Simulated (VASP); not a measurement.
# AgW in VASP: a series of runs

The runs below take AgW through single point, with PBE.

All numbers are computed with VASP 6.6.1; they aren't measurements. Logs are shortened: lines on timing, memory, paths and dates and some standing lists are left out, and cuts for length are marked.

**1. The cell of the first run**

The cell holds a slab with vacuum, 2 atoms: a = 2.636 Å, b = 2.636 Å, c = 27.781 Å, α = 90.00°, β = 90.00°, γ = 90.00°.

The cell was built by a generator and needn't be a form met in nature.

**2. Single point, PBE (cell and atoms relaxed tightly for phonons)**

The input, INCAR:

```
  PREC = Accurate
  ENCUT = 520
  EDIFF = 1E-6
  ISMEAR = 1
  SIGMA = 0.2
  LREAL = False
  LASPH = True
  NELM = 60
  ALGO = Normal
  ISIF = 2
  LWAVE = False
  LCHARG = False
  LDIPOL = True
  IDIPOL = 3
  DIPOL = 0.5 0.5 0.234
  GGA = PE
  NBANDS = 20
```

The input, KPOINTS:

```
Automatic mesh
0
Gamma
  12 12 1
```

The input, POSCAR:

```
AgW
1.0
    2.6363444867      0.0000000000      0.0000000000
    0.0000000000      2.6363444867      0.0000000000
    0.0000000000      0.0000000000     27.7813519091
Ag W
1 1
Direct
    0.0000000000      0.0000000000      0.1928271934
    0.5000000000      0.5000000000      0.2747771205
```

Potentials or basis: VASP PAW PBE potentials, release 64 (Ag, W_sv).

On the command line:

```console
cat potpaw_PBE.64/Ag/POTCAR potpaw_PBE.64/W_sv/POTCAR > POTCAR
mpirun -np 1 vasp_std > vasp.out
```

OUTCAR:

```text
PREC = Accurate
   ENCUT = 520
   EDIFF = 1E-6
   ISMEAR = 1
   LREAL = False
   LASPH = True
   NELM = 60
   ISIF = 2
   GGA = PE

 ion  position               nearest neighbor table
   1  0.000  0.000  0.193-   2 2.94   2 2.94   2 2.94   2 2.94
   2  0.500  0.500  0.275-   1 2.94   1 2.94   1 2.94   1 2.94

  LATTYP: Found a simple tetragonal cell.
 ALAT       =     2.6363444867
 C/A-ratio  =    10.5378307157

  Lattice vectors:

 A1 = (   2.6363444867,   0.0000000000,   0.0000000000)
 A2 = (   0.0000000000,   2.6363444867,   0.0000000000)
 A3 = (   0.0000000000,   0.0000000000,  27.7813519091)

Analysis of symmetry for initial positions (statically):
=====================================================================
 Subroutine PRICEL returns:
 Original cell was already a primitive cell.

 Routine SETGRP: Setting up the symmetry group for a
 simple tetragonal supercell.

 Subroutine GETGRP returns: Found  8 space group operations
 (whereof  8 operations were pure point group operations)
 out of a pool of 16 trial point group operations.

The static configuration has the point symmetry C_4v.

Analysis of symmetry for dynamics (positions and initial velocities):
=====================================================================
 Subroutine PRICEL returns:
 Original cell was already a primitive cell.

 Routine SETGRP: Setting up the symmetry group for a
 simple tetragonal supercell.

 Subroutine GETGRP returns: Found  8 space group operations
 (whereof  8 operations were pure point group operations)
 out of a pool of 16 trial point group operations.

The dynamic configuration has the point symmetry C_4v.

 Subroutine INISYM returns: Found  8 space group operations
 (whereof  8 operations are pure point group operations),
 and found     1 'primitive' translations

----------------------------------------------------------------------------------------

                                     Primitive cell

  volume of cell :     193.0891

  direct lattice vectors                    reciprocal lattice vectors
     2.636344487  0.000000000  0.000000000     0.379313100  0.000000000  0.000000000
     0.000000000  2.636344487  0.000000000     0.000000000  0.379313100  0.000000000
     0.000000000  0.000000000 27.781351909     0.000000000  0.000000000  0.035995369

  length of vectors
     2.636344487  2.636344487 27.781351909     0.379313100  0.379313100  0.035995369

  position of ions in fractional coordinates (direct lattice)
     0.000000000  0.000000000  0.192827193
     0.500000000  0.500000000  0.274777120

  ion indices of the primitive-cell ions
   primitive index   ion index
                 1           1
                 2           2

----------------------------------------------------------------------------------------

 KPOINTS: Automatic mesh

Automatic generation of k-mesh.
 Grid dimensions read from file:
 generate k-points for:   12   12    1

 Generating k-lattice:

  Cartesian coordinates                     Fractional coordinates (reciprocal lattice)
     0.031609425  0.000000000  0.000000000     0.083333333  0.000000000  0.000000000
     0.000000000  0.031609425  0.000000000     0.000000000  0.083333333  0.000000000
     0.000000000  0.000000000  0.035995369     0.000000000  0.000000000  1.000000000

  Length of vectors
     0.031609425  0.031609425  0.035995369

  Shift w.r.t. Gamma in fractional coordinates (k-lattice)
     0.000000000  0.000000000  0.000000000

 Subroutine IBZKPT returns following result:
 ===========================================

 Found     28 irreducible k-points:

 Following reciprocal coordinates:
            Coordinates               Weight
  0.000000  0.000000  0.000000      1.000000
  0.083333  0.000000  0.000000      4.000000
  0.166667  0.000000  0.000000      4.000000
  0.250000  0.000000  0.000000      4.000000
  0.333333  0.000000  0.000000      4.000000
  0.416667  0.000000  0.000000      4.000000
[... 16 lines left out ...]
  0.333333  0.333333  0.000000      4.000000
  0.416667  0.333333  0.000000      8.000000
 [... further k-points ...]
   k-points           NKPTS =     28   k-points in BZ     NKDIM =     28   number of bands    NBANDS=     20
   number of dos      NEDOS =    301   number of ions     NIONS =      2
   total plane-waves  NPLWV =  84000
   dimension x,y,z NGX =    20 NGY =   20 NGZ =  210
   dimension x,y,z NGXF=    40 NGYF=   40 NGZF=  420
   ions per type =               1   1
   NGX,Y,Z   is equivalent  to a cutoff of  12.61, 12.61, 12.57 a.u.
   NGXF,Y,Z  is equivalent  to a cutoff of  25.22, 25.22, 25.13 a.u.
 SYSTEM =  unknown system
   PREC   = accura    normal or accurate (medium, high low for compatibility)
   ISTART =      0    job   : 0-new  1-cont  2-samecut
   ICHARG =      2    charge: 1-file 2-atom 10-const
   ISPIN  =      1    spin polarized calculation?
   LNONCOLLINEAR =      F non collinear calculations
   LSORBIT =      F    spin-orbit coupling
   LASPH  =      T    aspherical Exc in radial PAW
   ENCUT  =  520.0 eV  38.22 Ry    6.18 a.u.   4.90  4.90 51.65*2*pi/ulx,y,z
   NELM   =     60;   NELMIN=  2; NELMDL= -5     # of ELM steps
   EDIFF  = 0.1E-05   stopping-criterion for ELM
   LREAL  =      F    real-space projection
   EDIFFG = 0.1E-04   stopping-criterion for IOM
   NSW    =      0    number of steps for IOM
   IBRION =     -1    ionic relax: 0-MD 1-quasi-New 2-CG
   NFREE  =      0    steps in history (QN), initial steepest desc. (CG)
   ISIF   =      2    stress and relaxation
   ISYM   =      2    0-nonsym 1-usesym 2-fastsym
   POTIM  = 0.5000    time-step for ionic-motion
   TEBEG  =    0.0;   TEEND  =   0.0 temperature during run
   PSTRESS=    0.0 pullay stress
   NELECT =      25.0000    total number of electrons
   NUPDOWN=      -1.0000    fix difference up-down
   EMIN   =  10.00;   EMAX   =-10.00  energy-range for DOS
   EFERMI =   0.00;   METHOD = LEGACY
   ISMEAR =     1;   SIGMA  =   0.20  broadening in eV -4-tet -1-fermi 0-gaus
   EFERMI_NEDOS =   21; number of points for ismear=-14 and -15
   IALGO  =     38    algorithm
   IMIX   =      4    mixing-type and parameters
     AMIX     =   0.40;   BMIX     =  1.00
     AMIX_MAG =   1.60;   BMIX_MAG =  1.00
  volume/ion in A,a.u.               =      96.54       651.51
  Fermi-wavevector in a.u.,A,eV,Ry     =   0.828201  1.565072  9.332460  0.685916
  Thomas-Fermi vector in A             =   1.940536
   LORBIT       =      0    0 simple, 1 ext, 2 COOP (PROOUT), +10 PAW based schemes
   GGA     = PE    functional components
   LHFCALC =     F    Hartree Fock is set to
   AEXX    =    0.0000 exact exchange contribution
   IVDW    =     0    specifies the selected vdW correction
   LEPSILON=     F    determine dielectric tensor
   LRPA    =     F    only Hartree local field effects (RPA)
 non-spin polarized calculation
 Methfessel and Paxton  Order N= 1 SIGMA  =   0.20
  energy-cutoff  :      520.00
  volume of cell :      193.09
 maximum number of plane-waves:      5242
 NGX is ok and might be reduce to    20
   NGX =  9   NGY =  9   NGZ =103

 dipolmoment           0.000000      0.000000     -0.078452 electrons x Angstroem

 number of electron      25.0000004 magnetization

 dipolmoment           0.000000      0.000000      0.051058 electrons x Angstroem

 Free energy of the ion-electron system (eV)
  ---------------------------------------------------
  ext. energy  EPLUGINS =         0.00000000
  ---------------------------------------------------
  free energy    TOTEN  =       -12.70611947 eV

  energy without entropy =      -12.71107340  energy(sigma->0) =      -12.70777078

 E-fermi :  -2.1767     XC(G=0):  -2.8688

 val. band max:       -2.2073665977   @ k =   0.5000   0.2500   0.0000
 cond. band min:      -2.1531135784   @ k =   0.3333   0.0833   0.0000
 fundamental gap:      0.0542530193
 Fermi energy:        -2.1767119510

 k-point     1 :       0.0000    0.0000    0.0000
  band No.  band energies     occupation
      1     -76.1612      2.00000
      2     -40.4661      2.00000
      3     -39.7089      2.00000
      4     -39.7089      2.00000
      5      -9.6857      2.00000
      6      -8.5431      2.00000
[... 12 lines left out ...]
     19       2.8692      0.00000
     20       2.9386      0.00000

 k-point     2 :       0.0833    0.0000    0.0000
  band No.  band energies     occupation
      1     -76.1549      2.00000
      2     -40.4567      2.00000
      3     -39.7977      2.00000
      4     -39.7015      2.00000
      5      -9.4795      2.00000
      6      -8.4973      2.00000
[... 12 lines left out ...]
     19       2.5333      0.00000
     20       3.1125      0.00000

 k-point     3 :       0.1667    0.0000    0.0000
  band No.  band energies     occupation
      1     -76.1378      2.00000
      2     -40.4309      2.00000
      3     -40.0353      2.00000
      4     -39.6812      2.00000
      5      -8.9641      2.00000
      6      -8.3596      2.00000
[... 12 lines left out ...]
     19       2.8956      0.00000
     20       3.5892      0.00000

 k-point     4 :       0.2500    0.0000    0.0000
  band No.  band energies     occupation
      1     -76.1143      2.00000
      2     -40.3958      2.00000
      3     -40.3489      2.00000
      4     -39.6533      2.00000
      5      -8.4767      2.00000
      6      -8.1006      2.00000
[... 12 lines left out ...]
     19       3.6372      0.00000
     20       4.3244      0.00000

 k-point     5 :       0.3333    0.0000    0.0000
  band No.  band energies     occupation
      1     -76.0908      2.00000
      2     -40.6514      2.00000
      3     -40.3599      2.00000
      4     -39.6253      2.00000
      5      -8.2389      2.00000
      6      -7.9466      2.00000
[... 12 lines left out ...]
     19       4.6520      0.00000
     20       5.2519      0.00000

 k-point     6 :       0.4167    0.0000    0.0000
  band No.  band energies     occupation
      1     -76.0735      2.00000
      2     -40.8660      2.00000
      3     -40.3336      2.00000
      4     -39.6047      2.00000
      5      -8.1201      2.00000
      6      -8.0261      2.00000
[... 12 lines left out ...]
     19       5.5350      0.00000
     20       5.9618      0.00000

 k-point     7 :       0.5000    0.0000    0.0000
  band No.  band energies     occupation
      1     -76.0671      2.00000
      2     -40.9432      2.00000
      3     -40.3240      2.00000
      4     -39.5971      2.00000
      5      -8.1094      2.00000
      6      -8.0505      2.00000
[... 12 lines left out ...]
     19       6.5542      0.00000
     20       6.7772      0.00000
[... 277 lines left out ...]
 k-point    20 :       0.3333    0.2500    0.0000
  band No.  band energies     occupation
      1     -76.0447      2.00000
      2     -40.5763      2.00000
      3     -40.2929      2.00000
      4     -40.2437      2.00000
      5      -7.6900      2.00000
      6      -7.2728      2.00000
[... 12 lines left out ...]
     19       5.9574      0.00000
     20       6.5913      0.00000

 k-point    21 :       0.4167    0.2500    0.0000
  band No.  band energies     occupation
      1     -76.0276      2.00000
      2     -40.7863      2.00000
      3     -40.2676      2.00000
      4     -40.2182      2.00000
      5      -7.8187      2.00000
      6      -7.4751      2.00000
[... 12 lines left out ...]
     19       6.8893      0.00000
     20       7.2982      0.00000

 k-point    22 :       0.5000    0.2500    0.0000
  band No.  band energies     occupation
      1     -76.0213      2.00000
      2     -40.8620      2.00000
      3     -40.2582      2.00000
      4     -40.2088      2.00000
      5      -7.8746      2.00000
      6      -7.5534      2.00000
[... 12 lines left out ...]
     19       7.3386      0.00000
     20       7.5049      0.00000

 k-point    23 :       0.3333    0.3333    0.0000
  band No.  band energies     occupation
      1     -76.0215      2.00000
      2     -40.5488      2.00000
      3     -40.5261      2.00000
      4     -40.2589      2.00000
      5      -7.8926      2.00000
      6      -7.4027      2.00000
[... 12 lines left out ...]
     19       6.5478      0.00000
     20       6.9713      0.00000

 k-point    24 :       0.4167    0.3333    0.0000
  band No.  band energies     occupation
      1     -76.0045      2.00000
      2     -40.7460      2.00000
      3     -40.5091      2.00000
      4     -40.2339      2.00000
      5      -8.1176      2.00000
      6      -7.5396      2.00000
[... 12 lines left out ...]
     19       7.8263      0.00000
     20       8.2800      0.00000

 [... further k-points ...]

------------------------ aborting loop because EDIFF is reached ----------------------------------------

 vacuum level on the upper side and lower side of the slab       (xc-potential included)         0.644        -0.660

  FORCE on cell =-STRESS in cart. coord.  units (eV):
  Direction    XX          YY          ZZ          XY          YZ          ZX
  --------------------------------------------------------------------------------------
  -------------------------------------------------------------------------------------
  Total        0.0227814      0.0227814     -0.0091245      0.0000000      0.0000000      0.0000000
  in kB        0.1890310      0.1890310     -0.0757118      0.0000000      0.0000000      0.0000000
  external PRESSURE =       0.1007834 kB  Pullay stress =       0.0000000 kB

 VOLUME and BASIS-vectors are now :
 -----------------------------------------------------------------------------
  energy-cutoff  :      520.00
  volume of cell :      193.09
      direct lattice vectors                 reciprocal lattice vectors
     2.636344487  0.000000000  0.000000000     0.379313100  0.000000000  0.000000000
     0.000000000  2.636344487  0.000000000     0.000000000  0.379313100  0.000000000
     0.000000000  0.000000000 27.781351909     0.000000000  0.000000000  0.035995369

 POSITION                                       TOTAL-FORCE (eV/Angst)
 -----------------------------------------------------------------------------------
      0.00000      0.00000      5.35700        -0.000000      0.000000     -0.003891
      1.31817      1.31817      7.63368         0.000000      0.000000      0.003891
 -----------------------------------------------------------------------------------
    total drift:                               -0.000000      0.000000     -0.000274

  FREE ENERGIE OF THE ION-ELECTRON SYSTEM (eV)
  ---------------------------------------------------
  free  energy   TOTEN  =       -12.7061194713 eV

  energy  without entropy=      -12.7110733999  energy(sigma->0) =      -12.70777078

 vacuum level on the upper side and lower side of the slab         3.182         1.852
```

Wall time 89 s (1 thread of AMD EPYC 9R45 (Zen 5), shared host); peak memory 0.3 GiB.

Results:

```
Free energy            : -12.7061 eV
Largest force          : 0.004 eV/Å
Band gap on the k mesh : none (metal or under the smearing width)
```

Forces in eV/Å, atoms in the order of the input:
```
Ag   0.000  0.000 -0.004
W    0.000  0.000  0.004
```

Levels at points of the mesh, in eV from the Fermi level:
| k point | band 8 | band 9 | band 10 | band 11 | band 12 | band 13 | band 14 | band 15 | band 16 | band 17 |
| --- | --- | --- | --- | --- | --- | --- | --- | --- | --- | --- |
| (0.00, 0.00, 0.00) | -3.62 | -3.62 | -3.62 | -3.52 | -2.86 | -1.02 | 0.41 | 2.90 | 2.90 | 3.93 |
| (0.50, 0.00, 0.00) | -4.04 | -3.43 | -3.26 | -2.07 | -0.93 | 1.17 | 1.49 | 2.68 | 3.50 | 4.08 |
| (0.50, 0.50, 0.00) | -5.27 | -2.99 | -1.93 | -1.04 | -1.04 | 1.82 | 5.40 | 5.40 | 7.64 | 9.03 |

Spin-orbit coupling is left out, which matters for the levels of W.

(Part 1 of 2 ends here.)
